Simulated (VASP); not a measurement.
# LiH in VASP: how settings move the PBE single point, part 2 of 2

The system is LiH, CsCl type, a generated structure that needn't be the ground state.

VASP 6.6.1, plane waves, PAW; reference level PBE. The steps go on from the part before.

### 6 Altered input 4

Input file INCAR:

```
SIGMA = 0.020000
EDIFF = 1.00e-07
GGA = PE
PREC = Accurate
IBRION = -1
ISIF = 2
ISMEAR = -1
NBANDS = 9
NELM = 120
NSW = 0
LASPH = .TRUE.
LCHARG = .FALSE.
LWAVE = .FALSE.
LREAL = .FALSE.
ENCUT = 800
```

Input file KPOINTS:

```
KPOINTS created by Atomic Simulation Environment
0
Gamma
10 10 10
0 0 0
```

Input file POSCAR:

```
Li H
 1.0000000000000000
     2.5016587116031355   -0.0000000000000000    0.0000000000000000
    -0.0000000000000000    2.5016587116031355    0.0000000000000000
     0.0000000000000000    0.0000000000000000    2.5016587116031355
 Li  H
   1   1
Cartesian
  0.0000000000000000  0.0000000000000000 -0.0000000000000000
  1.2508293558015677  1.2508293558015677  1.2508293558015677
```

On the command line:

```sh
$ mpirun -np 1 vasp_std
```

Standard output, without the iteration lines:

```text
POSCAR found type information on POSCAR LiH
 POSCAR found :  2 types and       2 ions
 LDA part: xc-table for (Slater+PW92), standard interpolation
 POSCAR, INCAR and KPOINTS ok, starting setup
 FFT: planning ... GRIDC
 FFT: planning ... GRID_SOFT
 FFT: planning ... GRID
 WAVECAR not read
 entering main loop
```

OSZICAR:

```text
N       E                     dE             d eps       ncg     rms          rms(c)
DAV:   1    -0.505641348822E+00   -0.50564E+00   -0.20130E+03  1016   0.559E+02
DAV:   2    -0.582825452432E+01   -0.53226E+01   -0.52044E+01  1427   0.645E+01
DAV:   3    -0.592339268466E+01   -0.95138E-01   -0.94736E-01  1198   0.668E+00
DAV:   4    -0.592395959141E+01   -0.56691E-03   -0.56658E-03  1276   0.474E-01
DAV:   5    -0.592396141364E+01   -0.18222E-05   -0.18221E-05  1198   0.259E-02    0.283E+00
DAV:   6    -0.572776812156E+01    0.19619E+00   -0.16364E-01  1144   0.123E+00    0.141E+00
DAV:   7    -0.565739998776E+01    0.70368E-01   -0.21308E-01  1194   0.156E+00    0.221E-01
DAV:   8    -0.565855216044E+01   -0.11522E-02   -0.41823E-03  1211   0.454E-01    0.517E-02
DAV:   9    -0.565847602450E+01    0.76136E-04   -0.27450E-04  1336   0.587E-02    0.639E-03
DAV:  10    -0.565847556428E+01    0.46022E-06   -0.70673E-06  1129   0.196E-02    0.273E-03
DAV:  11    -0.565847556002E+01    0.42657E-08   -0.15196E-07  1358   0.234E-03
   1 F= -.56584756E+01 E0= -.56584756E+01  d E =-.531494E-10
```

OUTCAR, selected sections:

```text
k-points           NKPTS =     56   k-points in BZ     NKDIM =     56   number of bands    NBANDS=      9

   NELECT =       4.0000    total number of electrons

   dimension x,y,z NGX =    24 NGY =   24 NGZ =   24
   dimension x,y,z NGXF=    48 NGYF=   48 NGZF=   48

  energy-cutoff  :      800.00
  volume of cell :       15.66
      direct lattice vectors                 reciprocal lattice vectors
     2.501658712  0.000000000  0.000000000     0.399734782  0.000000000  0.000000000
     0.000000000  2.501658712  0.000000000     0.000000000  0.399734782  0.000000000
     0.000000000  0.000000000  2.501658712     0.000000000  0.000000000  0.399734782

 k-points in reciprocal lattice and weights: KPOINTS created by Atomic Simulation Env
   0.00000000  0.00000000  0.00000000       0.001
   0.10000000  0.00000000  0.00000000       0.006
   0.20000000  0.00000000  0.00000000       0.006
   0.30000000  0.00000000  0.00000000       0.006
   0.40000000  0.00000000  0.00000000       0.006
   0.50000000  0.00000000  0.00000000       0.003
   0.10000000  0.10000000  0.00000000       0.012
   0.20000000  0.10000000  0.00000000       0.024
[... 48 more k-points ...]

 E-fermi :   3.8850

 k-point     1 :       0.0000    0.0000    0.0000
  band No.  band energies     occupation
      1     -44.5633      2.00000
      2      -5.2976      2.00000
      3      15.5145      0.00000
      4      15.5145      0.00000
      5      15.5145      0.00000
      6      16.0898      0.00000
      7      18.6598      0.00000
      8      18.6598      0.00000
      9      35.2518      0.00000

 k-point     2 :       0.1000    0.0000    0.0000
  band No.  band energies     occupation
      1     -44.5582      2.00000
      2      -5.1455      2.00000
      3      12.7685      0.00000
      4      15.7398      0.00000
      5      15.7398      0.00000
      6      16.2153      0.00000
      7      18.8986      0.00000
      8      21.6190      0.00000
      9      33.7279      0.00000

 k-point     3 :       0.2000    0.0000    0.0000
  band No.  band energies     occupation
      1     -44.5448      2.00000
      2      -4.7079      2.00000
      3       9.5681      0.00000
      4      15.8811      0.00000
      5      16.4093      0.00000
      6      16.4093      0.00000
      7      19.6141      0.00000
      8      26.1447      0.00000
      9      30.6071      0.00000

 k-point     4 :       0.3000    0.0000    0.0000
  band No.  band energies     occupation
      1     -44.5283      2.00000
      2      -4.0538      2.00000
      3       6.8930      0.00000
      4      15.4518      0.00000
      5      17.4943      0.00000
      6      17.4943      0.00000
      7      20.8023      0.00000
      8      27.4393      0.00000
      9      27.4393      0.00000

 k-point     5 :       0.4000    0.0000    0.0000
  band No.  band energies     occupation
      1     -44.5149      2.00000
      2      -3.3700      2.00000
      3       4.9909      0.00000
      4      15.1082      0.00000
      5      18.8746      0.00000
      6      18.8746      0.00000
      7      22.4426      0.00000
      8      24.7478      0.00000
      9      24.7478      0.00000

[... the tables of k-points 6 to 56 left out ...]

  Total        0.0116753      0.0116753      0.0116753      0.0000000     -0.0000000      0.0000000
  in kB        1.1948022      1.1948022      1.1948022      0.0000000     -0.0000000      0.0000000
  external PRESSURE =       1.1948022 kB  Pullay stress =       0.0000000 kB

 POSITION                                       TOTAL-FORCE (eV/Angst)
 -----------------------------------------------------------------------------------
      0.00000      0.00000      0.00000         0.000000      0.000000      0.000000
      1.25083      1.25083      1.25083         0.000000      0.000000      0.000000
 -----------------------------------------------------------------------------------
    total drift:                                0.000000      0.000000     -0.000000

  FREE ENERGIE OF THE ION-ELECTRON SYSTEM (eV)
  ---------------------------------------------------
  free  energy   TOTEN  =        -5.6584755600 eV

  energy  without entropy=       -5.6584755600  energy(sigma->0) =       -5.65847556
```

Wall time 5.6 s (1 MPI rank of Intel Xeon Platinum 8488C, shared host); peak memory 0.13 GiB.

Changed: ENCUT = 800. The run ends normally. Against the reference the energy moves by +0.6 meV/atom.

### 7 All runs together

What follows sums up all 2 parts.

| run | changed | ending | energy change (meV/atom) | pressure (GPa) | gap on the mesh (eV; negative: overlap) | electronic steps | time | usable |
| --- | --- | --- | --- | --- | --- | --- | --- | --- |
| ref. | – | converged | 0 | 0.1 | 0.73 | 11 | 4.4 s | yes |
| 1 | NBANDS = 26, NELM = 65 | converged | 0.0 | 0.1 | 0.73 | 11 | 11 s | yes |
| 2 | IVDW = 11, NELM = 65 | converged | – | -2.1 | 0.73 | 11 | 4.2 s | yes |
| 3 | ISMEAR = 2, SIGMA = 0.2, ISPIN = 2, MAGMOM = 2 2 | converged | 0.0 | 0.1 | – | 17 | 11 s | no |
| 4 | ENCUT = 800 | converged | 0.6 | 0.1 | 0.71 | 11 | 5.6 s | yes |

What this shows: Of 4 altered inputs, 1 ended normally on a faulty or unsound input, 3 gave usable results. Among the usable ones with comparable energies, «ENCUT = 800» moves the energy most, by 0.6 meV/atom.
